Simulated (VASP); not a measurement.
# LuZrO3 (Pm-3m) in VASP: single point with r2SCAN

Aim: the single point of LuZrO3 with r2SCAN.

Everything below comes from runs of VASP 6.6.1. Logs are shortened: lines on timing, memory, paths and dates and some standing lists are left out, and cuts for length are marked.

**1. The cell of the first run**

The structure is cubic, space group Pm-3m (No. 221). Conventional cell: a = 4.136 Å, b = 4.136 Å, c = 4.136 Å, α = 90.00°, β = 90.00°, γ = 90.00°. Zr (site symmetry m-3m) has 12 O at 2.92 Å and 8 Lu at 3.58 Å within 3.9 Å. Lu (site symmetry m-3m) has 6 O at 2.07 Å within 2.7 Å. Within 2.7 Å of O (site symmetry 4/mmm) lie 2 Lu at 2.07 Å.

**2. Single point, r2SCAN**

POSCAR

```
LuZrO3
1.0
    4.1356511923      0.0000000000      0.0000000000
    0.0000000000      4.1356511923      0.0000000000
    0.0000000000      0.0000000000      4.1356511923
Zr Lu O
1 1 3
Direct
    0.5000000000      0.5000000000      0.5000000000
    0.0000000000      0.0000000000      0.0000000000
    0.5000000000      0.0000000000      0.0000000000
    0.0000000000      0.5000000000      0.0000000000
    0.0000000000      0.0000000000      0.5000000000
```

INCAR.step1

```
SYSTEM = LuZrO3
PREC = Accurate ; ENCUT = 520
ISMEAR = -1 ; SIGMA = 0.1
LREAL = .FALSE. ; LASPH = .TRUE.
NELM = 80 ; NBANDS = 36
GGA = PE ; ALGO = Normal
EDIFF = 1E-4 ; LWAVE = .TRUE.
LCHARG = .FALSE.
```

INCAR.step2

```
SYSTEM = LuZrO3
PREC = Accurate ; ENCUT = 520
EDIFF = 1E-6 ; ISMEAR = -1
SIGMA = 0.1 ; LREAL = .FALSE.
LASPH = .TRUE. ; NELM = 80
ALGO = Normal ; ISIF = 2
LWAVE = .FALSE. ; LCHARG = .FALSE.
METAGGA = R2SCAN ; LMIXTAU = .TRUE.
NBANDS = 36 ; ISTART = 1
```

KPOINTS

```
Automatic mesh
0
G
  9 9 9
  0 0 0
```

Potentials or basis: VASP PAW PBE potentials, release 64 (Zr_sv, Lu, O).

Started as:

```sh
> cat potpaw_PBE.64/Zr_sv/POTCAR potpaw_PBE.64/Lu/POTCAR potpaw_PBE.64/O/POTCAR > POTCAR
> cp INCAR.step1 INCAR
> mpirun -np 1 vasp_std > vasp.out
> cp INCAR.step2 INCAR
> mpirun -np 1 vasp_std > vasp.out
```

OUTCAR:

```text
SYSTEM = LuZrO3
   PREC = Accurate
   ENCUT = 520
   EDIFF = 1E-6
   ISMEAR = -1
   LREAL = .FALSE.
   LASPH = .TRUE.
   NELM = 80
   ISIF = 2
   METAGGA = R2SCAN
   ISTART = 1

 ion  position               nearest neighbor table
   1  0.500  0.500  0.500-   3 2.92   4 2.92   5 2.92   3 2.92   4 2.92   3 2.92   5 2.92   3 2.92
                             4 2.92   5 2.92   4 2.92   5 2.92   2 3.58   2 3.58   2 3.58   2 3.58
   2  0.000  0.000  0.000-   3 2.07   4 2.07   5 2.07   5 2.07   4 2.07   3 2.07   1 3.58   1 3.58
                             1 3.58   1 3.58   1 3.58   1 3.58   1 3.58   1 3.58
   3  0.500  0.000  0.000-   2 2.07   2 2.07   1 2.92   1 2.92   1 2.92   1 2.92
   4  0.000  0.500  0.000-   2 2.07   2 2.07   1 2.92   1 2.92   1 2.92   1 2.92
   5  0.000  0.000  0.500-   2 2.07   2 2.07   1 2.92   1 2.92   1 2.92   1 2.92

  LATTYP: Found a simple cubic cell.
 ALAT       =     4.1356511923

  Lattice vectors:

 A1 = (   4.1356511923,   0.0000000000,   0.0000000000)
 A2 = (   0.0000000000,   4.1356511923,   0.0000000000)
 A3 = (   0.0000000000,   0.0000000000,   4.1356511923)

Analysis of symmetry for initial positions (statically):
=====================================================================
 Subroutine PRICEL returns:
 Original cell was already a primitive cell.

 Routine SETGRP: Setting up the symmetry group for a
 simple cubic supercell.

 Subroutine GETGRP returns: Found 48 space group operations
 (whereof 48 operations were pure point group operations)
 out of a pool of 48 trial point group operations.

The static configuration has the point symmetry O_h .

Analysis of symmetry for dynamics (positions and initial velocities):
=====================================================================
 Subroutine PRICEL returns:
 Original cell was already a primitive cell.

 Routine SETGRP: Setting up the symmetry group for a
 simple cubic supercell.

 Subroutine GETGRP returns: Found 48 space group operations
 (whereof 48 operations were pure point group operations)
 out of a pool of 48 trial point group operations.

The dynamic configuration has the point symmetry O_h .

 Subroutine INISYM returns: Found 48 space group operations
 (whereof 48 operations are pure point group operations),
 and found     1 'primitive' translations

----------------------------------------------------------------------------------------

                                     Primitive cell

  volume of cell :      70.7346

  direct lattice vectors                    reciprocal lattice vectors
[... 91 lines left out ...]
   ENCUT  =  520.0 eV  38.22 Ry    6.18 a.u.   7.69  7.69  7.69*2*pi/ulx,y,z
   NELM   =     80;   NELMIN=  2; NELMDL=  0     # of ELM steps
   EDIFF  = 0.1E-05   stopping-criterion for ELM
   LREAL  =      F    real-space projection
   EDIFFG = 0.1E-04   stopping-criterion for IOM
   NSW    =      0    number of steps for IOM
   IBRION =     -1    ionic relax: 0-MD 1-quasi-New 2-CG
   NFREE  =      0    steps in history (QN), initial steepest desc. (CG)
   ISIF   =      2    stress and relaxation
   ISYM   =      2    0-nonsym 1-usesym 2-fastsym
   POTIM  = 0.5000    time-step for ionic-motion
   TEBEG  =    0.0;   TEEND  =   0.0 temperature during run
   PSTRESS=    0.0 pullay stress
   NELECT =      55.0000    total number of electrons
   NUPDOWN=      -1.0000    fix difference up-down
   EMIN   =  10.00;   EMAX   =-10.00  energy-range for DOS
   EFERMI =   0.00;   METHOD = LEGACY
   ISMEAR =    -1;   SIGMA  =   0.10  broadening in eV -4-tet -1-fermi 0-gaus
   EFERMI_NEDOS =   21; number of points for ismear=-14 and -15
   IALGO  =     38    algorithm
   IMIX   =      4    mixing-type and parameters
     AMIX     =   0.40;   BMIX     =  1.00
     AMIX_MAG =   1.60;   BMIX_MAG =  1.00
  volume/ion in A,a.u.               =      14.15        95.47
  Fermi-wavevector in a.u.,A,eV,Ry     =   1.505400  2.844793 30.833907  2.266228
  Thomas-Fermi vector in A             =   2.616253
   LORBIT       =      0    0 simple, 1 ext, 2 COOP (PROOUT), +10 PAW based schemes
   METAGGA = R2SCAN    functional components
   LHFCALC =     F    Hartree Fock is set to
   AEXX    =    0.0000 exact exchange contribution
   IVDW    =     0    specifies the selected vdW correction
   LEPSILON=     F    determine dielectric tensor
   LRPA    =     F    only Hartree local field effects (RPA)
 non-spin polarized calculation
  energy-cutoff  :      520.00
  volume of cell :       70.73
 maximum number of plane-waves:      1935
 NGX is ok and might be reduce to    32
   NGX = 15   NGY = 15   NGZ = 15

 number of electron      55.0000023 magnetization

 Free energy of the ion-electron system (eV)
  ---------------------------------------------------
  ext. energy  EPLUGINS =         0.00000000
  ---------------------------------------------------
  free energy    TOTEN  =       -89.93676565 eV

  energy without entropy =      -89.82298176  energy(sigma->0) =      -89.87987370

 E-fermi :   5.4163     XC(G=0): -11.8184

 val. band max:        5.4130086183   @ k =   0.0000   0.0000   0.0000
 cond. band min:       5.4451271807   @ k =   0.1111   0.0000   0.0000
 fundamental gap:      0.0321185624
 Fermi energy:         5.4163034291

 k-point     1 :       0.0000    0.0000    0.0000
  band No.  band energies     occupation
      1     -49.8520      2.00000
      2     -48.1650      2.00000
      3     -25.3278      2.00000
      4     -25.3278      2.00000
      5     -25.3278      2.00000
      6     -20.3179      2.00000
[... 925 lines left out ...]
     35      12.3185      0.00000
     36      12.6222      0.00000

 [... further k-points ...]
[... 5 lines left out ...]
  --------------------------------------------------------------------------------------
  -------------------------------------------------------------------------------------
  Total        0.6894154      0.6894154      0.6894154      0.0000000      0.0000000      0.0000000
  in kB       15.6156425     15.6156425     15.6156425      0.0000000      0.0000000      0.0000000
  external PRESSURE =      15.6156425 kB  Pullay stress =       0.0000000 kB

 VOLUME and BASIS-vectors are now :
 -----------------------------------------------------------------------------
  energy-cutoff  :      520.00
  volume of cell :       70.73
      direct lattice vectors                 reciprocal lattice vectors
     4.135651192  0.000000000  0.000000000     0.241799889  0.000000000  0.000000000
     0.000000000  4.135651192  0.000000000     0.000000000  0.241799889  0.000000000
     0.000000000  0.000000000  4.135651192     0.000000000  0.000000000  0.241799889

 POSITION                                       TOTAL-FORCE (eV/Angst)
 -----------------------------------------------------------------------------------
      2.06783      2.06783      2.06783         0.000000      0.000000      0.000000
      0.00000      0.00000      0.00000         0.000000      0.000000      0.000000
      2.06783      0.00000      0.00000         0.000000      0.000000      0.000000
      0.00000      2.06783      0.00000         0.000000      0.000000      0.000000
      0.00000      0.00000      2.06783         0.000000      0.000000      0.000000
 -----------------------------------------------------------------------------------
    total drift:                                0.000000      0.000000     -0.000000

  FREE ENERGIE OF THE ION-ELECTRON SYSTEM (eV)
  ---------------------------------------------------
  free  energy   TOTEN  =       -89.9367656502 eV

  energy  without entropy=      -89.8229817572  energy(sigma->0) =      -89.87987370
```

OUTCAR.step1:

```text
SYSTEM = LuZrO3
   PREC = Accurate
   ENCUT = 520
   ISMEAR = -1
   LREAL = .FALSE.
   LASPH = .TRUE.
[... 1170 lines left out ...]
      2.06783      0.00000      0.00000         0.000000      0.000000      0.000000
      0.00000      2.06783      0.00000         0.000000      0.000000      0.000000
      0.00000      0.00000      2.06783         0.000000      0.000000      0.000000
 -----------------------------------------------------------------------------------
    total drift:                                0.000000      0.000000     -0.000000

  FREE ENERGIE OF THE ION-ELECTRON SYSTEM (eV)
  ---------------------------------------------------
  free  energy   TOTEN  =       -37.9068474812 eV

  energy  without entropy=      -37.7847510426  energy(sigma->0) =      -37.84579926
```

Run time: 2 min. Hardware: 1 thread of Intel Xeon 6975P-C (Granite Rapids), shared host; peak memory 0.25 GiB.

Results:

```yaml
Free_energy: -89.9368 eV
Pressure: 1.6 GPa
```

Levels at points of the mesh, in eV from the Fermi level:
```
           k point  band 23  band 24  band 25  band 26  band 27  band 28  band 29  band 30  band 31  band 32
(0.00, 0.00, 0.00)    -1.92    -1.92    -0.96    -0.96    -0.96    -0.90    -0.90     0.00     0.00     0.00
```

Caveat: the PAW data sets were made with another functional, which shifts forces and pressure a little; spin-orbit coupling is left out, which moves the levels of the heavy elements; an odd number of electrons without spin polarisation forces a metal; a magnetic or distorted state may lie lower.
